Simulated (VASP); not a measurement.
Computed with PBE GGA with D3 dispersion (zero damping), VASP's PBE PAW potentials (set 64) (plane waves; VASP).

VASP ran on this input.

File KPOINTS:
```
Automatic mesh
0
Gamma
6 6 4
0 0 0
```

**POSCAR**
```
ZnS
1.0
  1.9029229437  -3.2959591795   0.0000000000
  1.9029229437   3.2959591795   0.0000000000
  0.0000000000   0.0000000000   6.2328723797
Zn S
2 2
Cart
  1.9029229437  -1.0986552571   3.1171736926
  1.9029229437   1.0986552571   0.0007375028
  1.9029229437  -1.0986552571   5.4530258295
  1.9029229437   1.0986552571   2.3365896396
```

**INCAR**
```
# general
SYSTEM  = ZnS
PREC    = Accurate
ENCUT   = 520
LREAL   = .False.
LASPH   = .True.

# electronic loop
EDIFF   = 1E-6
NELM    = 100
ALGO    = Normal
LMAXMIX = 4

# smearing
ISMEAR  = 0
SIGMA   = 0.05

# functional
GGA     = PE
IVDW    = 11

# ions
IBRION  = 2
NSW     = 60
ISIF    = 3
EDIFFG  = -0.02

# output
LWAVE   = .False.
LCHARG  = .False.
```

POTCAR, in this order: Zn S (PBE.64 set). Program: vasp_std.

Output of the run:

File OUTCAR:
```
 ion  position               nearest neighbor table
   1  0.667  0.333  0.500-   4 2.33   4 2.33   4 2.33   3 2.34
   2  0.333  0.667  0.000-   3 2.33   3 2.33   3 2.33   4 2.34
   3  0.667  0.333  0.875-   2 2.33   2 2.33   2 2.33   1 2.34
   4  0.333  0.667  0.375-   1 2.33   1 2.33   1 2.33   2 2.34
  LATTYP: Found a hexagonal cell.
 ALAT       =     3.8058458511
 C/A-ratio  =     1.6377101500
 Subroutine PRICEL returns:
 Original cell was already a primitive cell.
 Subroutine GETGRP returns: Found 12 space group operations
The static configuration has the point symmetry C_3v.
 The point group associated with its full space group is C_6v.
The dynamic configuration has the point symmetry C_3v.
 Subroutine INISYM returns: Found 12 space group operations
 Subroutine IBZKPT returns following result:
 Found     21 irreducible k-points:

 Following reciprocal coordinates:
            Coordinates               Weight
  0.000000  0.000000  0.000000      1.000000
  0.166667  0.000000  0.000000      6.000000
  0.333333  0.000000  0.000000      6.000000
  0.500000  0.000000  0.000000      3.000000
  0.166667  0.166667  0.000000      6.000000
  0.333333  0.166667  0.000000     12.000000
  0.333333  0.333333  0.000000      2.000000
  0.000000  0.000000  0.250000      2.000000
  0.166667  0.000000  0.250000     12.000000
  0.333333  0.000000  0.250000     12.000000
  0.500000  0.000000  0.250000      6.000000
  0.166667  0.166667  0.250000     12.000000
  0.333333  0.166667  0.250000     24.000000
  0.333333  0.333333  0.250000      4.000000
  0.000000  0.000000  0.500000      1.000000
  0.166667  0.000000  0.500000      6.000000
  0.333333  0.000000  0.500000      6.000000
  0.500000  0.000000  0.500000      3.000000
  0.166667  0.166667  0.500000      6.000000
  0.333333  0.166667  0.500000     12.000000
  0.333333  0.333333  0.500000      2.000000
   k-points           NKPTS =     21   k-points in BZ     NKDIM =     21   number of bands    NBANDS=     22
   number of dos      NEDOS =    301   number of ions     NIONS =      4
   total plane-waves  NPLWV =  37632
   dimension x,y,z NGX =    28 NGY =   28 NGZ =   48
   dimension x,y,z NGXF=    56 NGYF=   56 NGZF=   96
   ions per type =               2   2
   PREC   = accura    normal or accurate (medium, high low for compatibility)
   ISTART =      0    job   : 0-new  1-cont  2-samecut
   ICHARG =      2    charge: 1-file 2-atom 10-const
   ISPIN  =      1    spin polarized calculation?
   LNONCOLLINEAR =      F non collinear calculations
   LSORBIT =      F    spin-orbit coupling
   INIWAV =      1    electr: 0-lowe 1-rand  2-diag
   ENCUT  =  520.0 eV  38.22 Ry    6.18 a.u.   7.08  7.08 11.59*2*pi/ulx,y,z
   NELM   =    100;   NELMIN=  2; NELMDL= -5     # of ELM steps
   EDIFF  = 0.1E-05   stopping-criterion for ELM
   LREAL  =      F    real-space projection
   NLSPLINE    = F    spline interpolate recip. space projectors
   LMAXMIX     =    4 max onsite mixed and CHGCAR
   VOSKOWN=      0    Vosko Wilk Nusair interpolation
   EDIFFG = -.2E-01   stopping-criterion for IOM
   NSW    =     60    number of steps for IOM
   NBLOCK =      1;   KBLOCK =     60    inner block; outer block
   IBRION =      2    ionic relax: 0-MD 1-quasi-New 2-CG
   NFREE  =      1    steps in history (QN), initial steepest desc. (CG)
   ISIF   =      3    stress and relaxation
   ISYM   =      2    0-nonsym 1-usesym 2-fastsym
   TEIN   =    0.0    initial temperature
   TEBEG  =    0.0;   TEEND  =   0.0 temperature during run
   SMASS  =  -3.00    Nose mass-parameter (am)
   PSTRESS=    0.0 pullay stress
   NELECT =      36.0000    total number of electrons
   EFERMI =   0.00;   METHOD = LEGACY
   ISMEAR =     0;   SIGMA  =   0.05  broadening in eV -4-tet -1-fermi 0-gaus
...
```

### OSZICAR
```
       N       E                     dE             d eps       ncg     rms          rms(c)
DAV:   1     0.234807197769E+03    0.23481E+03   -0.17585E+04   924   0.196E+03
DAV:   2     0.793597106341E+01   -0.22687E+03   -0.22190E+03   960   0.376E+02
DAV:   3    -0.140133960002E+02   -0.21949E+02   -0.21861E+02  1104   0.118E+02
DAV:   4    -0.145171011804E+02   -0.50371E+00   -0.50301E+00  1110   0.186E+01
DAV:   5    -0.145262982207E+02   -0.91970E-02   -0.91957E-02  1080   0.247E+00    0.102E+01
DAV:   6    -0.136528023339E+02    0.87350E+00   -0.20313E+00  1452   0.439E+01    0.789E+00
DAV:   7    -0.136885730306E+02   -0.35771E-01   -0.20611E+00   978   0.829E+00    0.338E+00
DAV:   8    -0.136678586027E+02    0.20714E-01   -0.12004E-01  1248   0.467E+00    0.117E+00
DAV:   9    -0.136686817214E+02   -0.82312E-03   -0.22994E-02  1274   0.259E+00    0.296E-01
DAV:  10    -0.136688159780E+02   -0.13426E-03   -0.13111E-03  1062   0.447E-01    0.187E-01
DAV:  11    -0.136690568516E+02   -0.24087E-03   -0.38398E-04  1026   0.140E-01    0.968E-02
DAV:  12    -0.136690522421E+02    0.46095E-05   -0.40777E-05  1448   0.110E-01    0.157E-02
DAV:  13    -0.136690551386E+02   -0.28965E-05   -0.75128E-06  1032   0.189E-02    0.876E-03
DAV:  14    -0.136690556587E+02   -0.52006E-06   -0.78454E-07   796   0.950E-03
   1 F= -.14750442E+02 E0= -.14750442E+02  d E =-.147504E+02
```

**OUTCAR**
```
------------------------ aborting loop because EDIFF is reached ----------------------------------------
 Edisp (eV)   -1.08139
  FORCE on cell =-STRESS in cart. coord.  units (eV):
  Direction    XX          YY          ZZ          XY          YZ          ZX
  --------------------------------------------------------------------------------------
  Total      -0.03554    -0.03554     0.01767     0.00000     0.00000     0.00000
  in kB      -0.72823    -0.72823     0.36210     0.00000     0.00000     0.00000
  external pressure =       -0.36 kB  Pullay stress =        0.00 kB
  volume of cell :       78.18
      direct lattice vectors                 reciprocal lattice vectors
     1.902922944 -3.295959180  0.000000000     0.262753677 -0.151700908  0.000000000
     1.902922944  3.295959180  0.000000000     0.262753677  0.151700908  0.000000000
     0.000000000  0.000000000  6.232872380     0.000000000  0.000000000  0.160439672
  FREE ENERGIE OF THE ION-ELECTRON SYSTEM (eV)
  ---------------------------------------------------
  free  energy   TOTEN  =       -14.7504418517 eV

  energy  without entropy=      -14.7504418517  energy(sigma->0) =      -14.75044185

 reached required accuracy - stopping structural energy minimisation
```
(Selected blocks of OUTCAR.)

The compound is ZnS in the wurtzite structure, the high-temperature form. It was relaxed first. The start is the result of an earlier pass.
